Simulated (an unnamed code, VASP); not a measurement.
## SrO: VASP beside the unnamed code

One calculation is typed for both programs; each brings its own data sets. How far apart do they land? The structure shown is the end of the unnamed-code relaxation below.

Main program and level: unnamed code; plane waves, with VASP 6.6.1 beside it; PBEsol.

## 1. Starting point

It takes space group I4/mmm (No. 139, tetragonal). Conventional cell: a = 3.514 Å, b = 3.514 Å, c = 5.210 Å, α = 90.00°, β = 90.00°, γ = 90.00°. Nearest to Sr lie 6 O at 2.48 to 2.61 Å. O has 6 Sr at 2.48 to 2.61 Å nearest. Farther neighbours and most contacts between anions are not listed.

## 2. The unnamed code: relaxation, PBEsol

The unnamed code runs on its PAW soft_1 files.

This run makes the geometry at which the two programs are then compared.

input.yaml

```yaml
crystal:
  lattice:
    - [3.51351848, 0.0, 0.0]
    - [0.0, 3.51351848, 0.0]
    - [0.0, 0.0, 5.214747756]
  atoms:
    - { symbol: Sr, position: [0.0, 0.0, 0.0] }
    - { symbol: Sr, position: [0.5, 0.5, 0.5] }
    - { symbol: O, position: [0.0, 0.0, 0.5] }
    - { symbol: O, position: [0.5, 0.5, 0.0] }
kpoints:
  mp_grid: { grid: [8, 8, 6] }
scf:
  occupations: { method: fermi_dirac, width: 0.02 }
hamiltonian:
  xc: pbesol
  pseudopotentials: { kind: paw, paw: { folder: soft_1 }, xc_functional: pbe }
basis:
  ecutwfc: 600
output:
  forces: true
  stress: true
relax:
  f_tol: 0.005
  max_steps: 70
  cell: { stress_tol: 0.02, p_target: 0, fix: [a, b, alpha, beta, gamma] }
```

The run is started by

```bash
dft run input.yaml --threads 4 --pin off --max-ram 18432MiB --backend cpu --events-out ev --progress --plain --runs-dir out
```

Numbers of over 12 decimals in the logs are rounded to 6 here.

Output:

```text
Engine: dft, aarch64-unknown-linux-gnu
Pseudopotentials: kind: paw
Pseudopotential: Sr, paw, valence charge 10, recommended cutoff 420 eV (normal), soft_1/Sr.paw
Pseudopotential: O, paw, valence charge 6, recommended cutoff 420 eV (normal), soft_1/O.paw
Functional definition: PBEsol
  exchange = pbesol_x
  correlation = pbesol_c
Crystal: 4 atoms, lattice volume = 64.375 Å³
Basis set: ecut = 600 eV, 2145 PW (Γ), exchange–correlation on 60×60×90 points (8 copies of the dense FFT grid, shifted against one another)
Bands: 20, of which v1, the nominal top of the filled ones, is band 16 counted from 1 (15 counted from 0)
Symmetry: 32 space group operations
Space group: I4/mmm (ITA 139), of the structure as read, at distance tolerance 4.0e-5 Å
k-points: 60 of 384
Non-local potential: Sr, projectors of the file, l = 0: 3, l = 1: 2, l = 2: 2
Non-local potential: O, projectors of the file, l = 0: 2, l = 1: 2, l = 2: 1
PAW form: soft (Blöchl's): semilocal exchange-correlation on the pseudo side does not see the compensation charge
PAW frozen core: Sr, regenerated for the run's functional, and the local potential with it (the file was generated under x = pbe(κ = 0.804, μ = 0.219515), c = pbe(β = 0.066725))
PAW frozen core: O, regenerated for the run's functional, and the local potential with it (the file was generated under x = pbe(κ = 0.804, μ = 0.219515), c = pbe(β = 0.066725))
PAW one-centre angular grid: Sr, 110 points (default); XC on 64 Gauss nodes
PAW one-centre angular grid: O, 110 points (default); XC on 64 Gauss nodes
Initial density: superposition of atomic densities (chi_scale 0.1, normalization cell, long waves kept (reshape's long-wave potential 0.00 eV rms))
Initial wavefunctions: pseudopotential atomic-orbital guess
Functional: x = pbesol(κ = 0.804, μ = 0.123457), c = pbesol(β = 0.046)
SCF iter   1: F=—  HF=-8113.133647 eV  |F-HF|=—  |Δ(HF+E_count)|=         —  Δρ=9.33e-2  dr2=4.64e0  ethr=3.10e-3  ⟨swp⟩=9.1  Hψ=7956  notcnv=0
preconditioner: auto → none  [insulator: Δε(μ)=1.809 eV  Ē_g=14.669 eV  σ=0.020 eV  W_gap=1.00  n_scr=16 (ndim 8)  ℏωp=24.5 eV  f_vac=0.000  D(μ)=0.00/eV (n_scr^D=0)  ε∞_Penn≈3.8]
SCF iter   2: F=—  HF=-8112.138785 eV  |F-HF|=—  |Δ(HF+E_count)|=   9.95e-1  Δρ=1.62e-2  dr2=1.76e-1  ethr=3.10e-3  ⟨swp⟩=3.4  Hψ=3153  notcnv=0
SCF iter   3: F=—  HF=-8112.172824 eV  |F-HF|=—  |Δ(HF+E_count)|=   3.40e-2  Δρ=7.94e-3  dr2=3.60e-2  ethr=5.49e-4  ⟨swp⟩=2.4  Hψ=1696  notcnv=0
SCF iter   4: F=—  HF=-8112.194859 eV  |F-HF|=—  |Δ(HF+E_count)|=   2.20e-2  Δρ=9.01e-4  dr2=4.71e-4  ethr=1.13e-4  ⟨swp⟩=3.8  Hψ=2403  notcnv=0
SCF iter   5: F=—  HF=-8112.194975 eV  |F-HF|=—  |Δ(HF+E_count)|=   1.16e-4  Δρ=1.19e-4  dr2=2.76e-6  ethr=1.47e-6  ⟨swp⟩=2.1  Hψ=2118  notcnv=0
SCF iter   6: F=—  HF=-8112.194979 eV  |F-HF|=—  |Δ(HF+E_count)|=   4.77e-6  Δρ=6.09e-6  dr2=1.24e-8  ethr=3.13e-10  ⟨swp⟩=6.1  Hψ=5754  notcnv=0
SCF iter   7: F=-8112.194979 eV  HF=-8112.194979 eV  |F-HF|=1.67e-10  |Δ(HF+E_count)|=   6.60e-9  Δρ=9.37e-7  dr2=4.06e-10  ethr=3.89e-11  ⟨swp⟩=2.6  Hψ=4620  notcnv=0
SCF 1 converged in 7 iterations: F = -8112.194979 eV  dr2 = 4.06e-10
  greatest PAW one-centre occupation: 0.987 electrons in one spin orbital (limit 2), on the Sr atom at site 1 (counted from 0), in its partial waves of l = 0
relax step   1: F+E_penalty+E_count = -8112.19497945 eV  Δ(F+E_penalty+E_count) = +0.000e0 eV  max|allowed force component| = 9.466e-30 eV/Å  Δτ_max = 0.0000 Å  P = +5.016 GPa  Ω = 64.375 Å³  fix = [a, b, alpha, beta, gamma]  reactions: a +7.594, b +7.594 GPa  (7 SCF iters, dr2 threshold 1.00e-7 eV, accepted)
[...]
relax step   2: F+E_penalty+E_count = -8112.19500321 eV  Δ(F+E_penalty+E_count) = -2.376e-5 eV  max|allowed force component| = 3.710e-30 eV/Å  Δτ_max = 0.0000 Å  P = +5.122 GPa  Ω = 64.301 Å³  energy of the carried Pulay correction = +2.414e-6 eV  fix = [a, b, alpha, beta, gamma]  reactions: a +7.659, b +7.659 GPa  (6 SCF iters, dr2 threshold 5.01e-8 eV, accepted)
[...]
relax step   3: F+E_penalty+E_count = -8112.19500549 eV  Δ(F+E_penalty+E_count) = -2.285e-6 eV  max|allowed force component| = 4.080e-30 eV/Å  Δτ_max = 0.0000 Å  P = +5.095 GPa  Ω = 64.320 Å³  energy of the carried Pulay correction = +1.791e-6 eV  fix = [a, b, alpha, beta, gamma]  reactions: a +7.642, b +7.642 GPa  (6 SCF iters, dr2 threshold 6.06e-9 eV, accepted)
[...]
relax step   4: F+E_penalty+E_count = -8112.19500378 eV  Δ(F+E_penalty+E_count) = +1.706e-6 eV  max|allowed force component| = 6.323e-30 eV/Å  Δτ_max = 0.0000 Å  P = +5.095 GPa  Ω = 64.320 Å³  fix = [a, b, alpha, beta, gamma]  reactions: a +7.642, b +7.642 GPa  stress off target by 2.98e-4 GPa on what of the cell is left free  SCF on the basis re-selected at this cell (its energy is not comparable with the rows above)  (7 SCF iters)
basis re-selected at this cell: Δ(F+E_penalty+E_count) = +1.706e-6 eV, ΔP = -0.000 GPa vs the last step (what re-selecting the basis moved, of the pressure what is left beyond the Pulay correction that the steps carried, after the strain that the cell walked since its last selection, with what the two solves' SCF thresholds leave and, on support functions, any second-order correction that the steps lacked; it is no m [...]
SCF converged after 7 iterations
Free energy (F): -8112.195004 eV
Harris-Foulkes:  -8112.195004 eV  (|F-HF|=0.00e0)
Internal energy: -8112.195004 eV  (E = F + TS)
E sigma→0 (E₀):  -8112.195004 eV
Fermi energy:    10.016508 eV
--- Per-component energies (eV) ---
  E_band       = -95.709397
  E_kinetic    = 810.835938
  E_local      = -1710.731949  (includes V_loc(G=0)·N_el)
  E_nonlocal   = 574.901914
  E_hartree    = 450.108500
  E_xc         = -494.268584
  E_vxc        = -499.298168  (∫ρ·V_xc dr)
  E_paw        = -5593.208782  (= ΣΔE_a)
  E_vpaw       = -171.634516  (= ΣTr[D̂ρ^β])
  E_aug_tail   = 0.000371  (compensation charges beyond the density's cutoff)
  E_ewald      = -2150.171684
  E_core_change = 0.339272  (= ΣΔE_core)
  E_smearing   = -0.000000  (= −TS)
  E_closure    = -0.000000  (closes the sum)
  Σ components = -8112.195004   (vs F -8112.195004, Δ=0.00e0)
--- Forces (eV/Å), atoms counted from 1 ---
  atom   1  Sr    -0.00000000    -0.00000000     0.00000000
  atom   2  Sr    -0.00000000    -0.00000000     0.00000000
  atom   3  O      0.00000000     0.00000000    -0.00000000
  atom   4  O     -0.00000000     0.00000000     0.00000000
  max |Σ_I F_I| component: 5.13e-30 eV/Å
--- Stress (GPa, compression-positive) ---
        7.641968       0.000000       0.000000
        0.000000       7.641968       0.000000
        0.000000       0.000000      -0.000298
  P = ⅓ Tr σ = 5.0945 GPa (50.945 kbar)
--- Relaxed structure (3 steps of the walk, 3 accepted, 1 SCFs on fresh bases) ---
  F+E_penalty+E_count = -8112.19500378 eV   max|allowed force component| = 6.323e-30 eV/Å   (the final SCF, on the basis selected at the relaxed cell)
  cell:  # Å, volume = 64.3204 Å³
    - [3.51351848, 0, 0.0]
    - [0, 3.51351848, 0.0]
    - [0.0, 0.0, 5.210315]
  atoms:
    - { symbol: Sr, position: [0, 0, 0.0] }
    - { symbol: Sr, position: [0.5, 0.5, 0.5] }
    - { symbol: O, position: [0, 0, 0.5] }
    - { symbol: O, position: [0.5, 0.5, 0.0] }
```

Together with a second run for the bands (not shown), it took 9.2 s on 4 threads of Arm Neoverse V2, shared host.

## 3. VASP: single point, PBEsol

The same cell, functional, mesh and smearing now go to VASP, with its own data sets.

Lines of VASP's logs that name or quote its potential files are left out.

INCAR

```
SYSTEM = SrO
ALGO = Normal
EDIFF = 1E-7
ENCUT = 520
GGA = PS
ISIF = 2
ISMEAR = -1
LASPH = .True.
LCHARG = .False.
LREAL = .False.
LWAVE = .False.
NBANDS = 24
NELM = 60
PREC = Accurate
SIGMA = 0.02
```

POSCAR

```
SrO
1.0
    3.5135184800      0.0000000000      0.0000000000
    0.0000000000      3.5135184800      0.0000000000
    0.0000000000      0.0000000000      5.2103146507
Sr O
2 2
Direct
    0.0000000000      0.0000000000      0.0000000000
    0.5000000000      0.5000000000      0.5000000000
    0.0000000000      0.0000000000      0.5000000000
    0.5000000000      0.5000000000      0.0000000000
```

KPOINTS

```
k-points
0
Gamma
  8 8 6
  0 0 0
```

Potentials, in the order of the species: Sr_sv and O (PBE family, release 64).

The run is started by

```bash
mpirun -np 1 vasp_std > vasp.out
```

Output:

```text
[banner, memory and clock lines left out]
POSCAR found type information on POSCAR SrO
 POSCAR found :  2 types and       4 ions
|                                                                             |
|                                                                             |
|     You enforced a specific xc type in the INCAR file but a different       |
|     [... a line on the potential file left out ...]
|     I HOPE YOU KNOW WHAT YOU ARE DOING!                                     |
|                                                                             |

 LDA part: xc-table for (Slater+PW92), standard interpolation
 POSCAR, INCAR and KPOINTS ok, starting setup
 FFT: planning ... GRIDC
 FFT: planning ... GRID_SOFT
 FFT: planning ... GRID
 WAVECAR not read
 entering main loop
N       E                     dE             d eps       ncg     rms          rms(c)
DAV:   1     0.176481245250E+03    0.17648E+03   -0.17068E+04  2880   0.131E+03
DAV:   2    -0.190146492716E+02   -0.19550E+03   -0.18185E+03  3944   0.283E+02
DAV:   3    -0.288992595227E+02   -0.98846E+01   -0.98038E+01  4416   0.578E+01
DAV:   4    -0.291967413626E+02   -0.29748E+00   -0.29740E+00  3864   0.778E+00
DAV:   5    -0.291999455528E+02   -0.32042E-02   -0.32041E-02  3968   0.817E-01    0.274E+01
DAV:   6    -0.253683659824E+02    0.38316E+01   -0.17652E+01  3360   0.236E+01    0.328E+01
DAV:   7    -0.252627019635E+02    0.10566E+00   -0.13720E+00  3784   0.637E+00    0.223E+01
DAV:   8    -0.251923303164E+02    0.70372E-01   -0.63522E-01  2992   0.522E+00    0.232E+00
DAV:   9    -0.251706385367E+02    0.21692E-01   -0.80032E-02  3952   0.183E+00    0.553E-01
DAV:  10    -0.251719455193E+02   -0.13070E-02   -0.69197E-03  3616   0.457E-01    0.236E-01
DAV:  11    -0.251719590911E+02   -0.13572E-04   -0.86352E-04  4008   0.166E-01    0.283E-02
DAV:  12    -0.251719933417E+02   -0.34251E-04   -0.11884E-04  3800   0.550E-02    0.401E-02
DAV:  13    -0.251719870444E+02    0.62973E-05   -0.13347E-05  3592   0.223E-02    0.222E-02
DAV:  14    -0.251719866974E+02    0.34701E-06   -0.36885E-06  3840   0.120E-02    0.230E-03
DAV:  15    -0.251719865710E+02    0.12639E-06   -0.24833E-07  3400   0.299E-03    0.198E-03
DAV:  16    -0.251719865183E+02    0.52777E-07   -0.17795E-08  1800   0.816E-04
   1 F= -.25171987E+02 E0= -.25171987E+02  d E =-.486992E-11
```

Parts of OUTCAR (step 3):

```text
 ion  position               nearest neighbor table
   1  0.000  0.000  0.000-   4 2.48   4 2.48   4 2.48   4 2.48   3 2.61   3 2.61   2 3.60   2 3.60
                             2 3.60   2 3.60   2 3.60   2 3.60   2 3.60   2 3.60
   2  0.500  0.500  0.500-   3 2.48   3 2.48   3 2.48   3 2.48   4 2.61   4 2.61   1 3.60   1 3.60
                             1 3.60   1 3.60   1 3.60   1 3.60   1 3.60   1 3.60
   3  0.000  0.000  0.500-   2 2.48   2 2.48   2 2.48   2 2.48   1 2.61   1 2.61
   4  0.500  0.500  0.000-   1 2.48   1 2.48   1 2.48   1 2.48   2 2.61   2 2.61

   2 primitive cells build up your supercell.

   2 primitive cells build up your supercell.

----------------------------------------------------------------------------------------

  volume of cell :      32.1602

  direct lattice vectors                    reciprocal lattice vectors
     1.756759240 -1.756759240 -2.605157325     0.284614982  0.000000000 -0.191926988
    -1.756759240  1.756759240 -2.605157325     0.000000000  0.284614982 -0.191926988
     1.756759240  1.756759240  2.605157325     0.284614982  0.284614982  0.000000000

 Following reciprocal coordinates:
            Coordinates               Weight
  0.000000  0.000000  0.000000      1.000000
  0.125000  0.000000  0.000000      4.000000
  0.250000  0.000000  0.000000      4.000000
  0.375000  0.000000  0.000000      4.000000
  0.500000  0.000000  0.000000      2.000000
  0.125000  0.125000  0.000000      4.000000
[...]
10     -11.7500      2.00000
     11       1.0127      2.00000
     12       1.2339      2.00000
     13       1.7728      2.00000
     14       1.7728      2.00000
     15       1.8030      2.00000
     16       1.8030      2.00000
     17       5.1111      0.00000
     18       6.4002      0.00000
     19       7.4710      0.00000
     20       8.4721      0.00000
     21       8.4721      0.00000
     22       9.7630      0.00000
     23      10.4316      0.00000
     24      10.7884      0.00000

 k-point    17 :       0.1250    0.0000    0.1667
  band No.  band energies     occupation
      1     -30.2558      2.00000
      2     -30.0860      2.00000
      3     -13.8688      2.00000
      4     -13.7419      2.00000
      5     -12.7141      2.00000
      6     -12.2003      2.00000
      7     -11.9102      2.00000
      8     -11.8867      2.00000
      9     -11.8526      2.00000
     10     -11.5249      2.00000
     11       0.9671      2.00000
     12       1.1161      2.00000
     13       1.4468      2.00000
     14       1.4909      2.00000
     15       1.5767      2.00000
     16       1.5828      2.00000
     17       5.5871      0.00000
     18       6.8272      0.00000
     19       7.7370      0.00000
     20       8.4194      0.00000
     21       8.6166      0.00000
     22      10.0493      0.00000
     23      10.6926      0.00000
     24      11.2030      0.00000

 k-point    18 :       0.2500    0.0000    0.1667
  band No.  band energies     occupation
      1     -30.2097      2.00000
      2     -30.0788      2.00000
      3     -14.3069      2.00000
      4     -14.2240      2.00000
      5     -12.6690      2.00000
      6     -12.1128      2.00000
      7     -11.9863      2.00000
      8     -11.8690      2.00000
      9     -11.3329      2.00000
     10     -11.1147      2.00000
     11       0.5509      2.00000
     12       0.6363      2.00000
     13       1.0098      2.00000
     14       1.1061      2.00000
     15       1.1336      2.00000
     16       1.1894      2.00000
     17       6.7893      0.00000
     18       7.7036      0.00000
     19       7.8235      0.00000
     20       9.0398      0.00000
     21       9.1658      0.00000
     22       9.8230      0.00000
     23      11.0647      0.00000
     24      11.4334      0.00000

 k-point    19 :       0.3750    0.0000    0.1667
  band No.  band energies     occupation
      1     -30.1530      2.00000
      2     -30.0816      2.00000
      3     -14.6548      2.00000
      4     -14.6112      2.00000
      5     -12.5041      2.00000
      6     -12.1214      2.00000
      7     -12.0042      2.00000
      8     -11.8702      2.00000
      9     -10.9330      2.00000
     10     -10.8153      2.00000
     11      -0.0164      2.00000
     12       0.0597      2.00000
     13       0.6917      2.00000
     14       0.7200      2.00000
     15       0.9154      2.00000
     16       1.0199      2.00000
     17       7.8312      0.00000
     18       8.2154      0.00000
     19       8.6653      0.00000
     20       9.0006      0.00000
     21       9.7074      0.00000
     22      10.3476      0.00000
     23      11.1495      0.00000
     24      11.4262      0.00000

 [... further k-points ...]

------------------------ aborting loop because EDIFF is reached ----------------------------------------

  FORCE on cell =-STRESS in cart. coord.  units (eV):
  Direction    XX          YY          ZZ          XY          YZ          ZX
  --------------------------------------------------------------------------------------
  augment    20.23846    20.23846    19.79331    -0.00000     0.00000     0.00000
  -------------------------------------------------------------------------------------
  Total        3.4427062      3.4427062      0.2069278      0.0000000      0.0000000     -0.0000000
  in kB       85.7555251     85.7555251      5.1544329      0.0000000      0.0000000     -0.0000000
  external PRESSURE =      58.8884944 kB  Pullay stress =       0.0000000 kB

 VOLUME and BASIS-vectors are now :
 -----------------------------------------------------------------------------
  energy-cutoff  :      520.00
  volume of cell :       64.32
      direct lattice vectors                 reciprocal lattice vectors
     3.513518480  0.000000000  0.000000000     0.284614982  0.000000000  0.000000000
     0.000000000  3.513518480  0.000000000     0.000000000  0.284614982  0.000000000
     0.000000000  0.000000000  5.210314651     0.000000000  0.000000000  0.191926988

 POSITION                                       TOTAL-FORCE (eV/Angst)
 -----------------------------------------------------------------------------------
      0.00000      0.00000      0.00000         0.000000      0.000000     -0.000000
      1.75676      1.75676      2.60516         0.000000      0.000000      0.000000
      0.00000      0.00000      2.60516         0.000000      0.000000     -0.000000
      1.75676      1.75676      0.00000        -0.000000     -0.000000     -0.000000
 -----------------------------------------------------------------------------------
    total drift:                                0.000000      0.000000      0.000000

  FREE ENERGIE OF THE ION-ELECTRON SYSTEM (eV)
  ---------------------------------------------------
  free  energy   TOTEN  =       -25.1719865183 eV

  energy  without entropy=      -25.1719865182  energy(sigma->0) =      -25.17198652

[... 5 further parts left out ...]
```

The run ends at a pressure of 5.89 GPa.

## 4. Comparison

Known differences besides the potentials themselves: the cutoff is 600 eV in the unnamed code and 520 eV in VASP; the unnamed code makes its cores anew for this functional, VASP keeps those of its PBE data sets; the unnamed code's pressure holds a Pulay correction, VASP's none. Total energies have different zeros and are not compared.

The two programs side by side:

```
              quantity  unnamed  VASP  difference
        pressure (GPa)    5.09   5.89       -0.79
gap on the k mesh (eV)   3.051  2.994      +0.058
```

A gap on the mesh is an upper bound, since the band edges may lie between its points.

## 5. Summary of results

```yaml
difference_in_gap_on_the_k_mesh_single_point_pbesol: 0.058 eV
difference_in_pressure_single_point_pbesol: -0.79 GPa
```

**Reading.** The difference in pressure is -0.79 GPa (single point, PBEsol), within the 1 GPa picked in this series as the mark of a large difference. Such differences can come from data sets, numerical settings and the points named under the comparisons, not from the functional's error against experiment.

[Lines on the potential files, build, host, timing and source positions are cut from VASP's logs without a mark.]

[Logs are printed without paths, hosts, clocks, repeated set-up lines and the standing remarks that a program may print on its own settings, such as how far it seeks lower states.]

[Hosts, paths, dates, database ids (printed as entryN), source tags and the programs' standing remarks are cut or masked in the printed files.]

[VASP runs that did not converge can be left out without a line of their own.]
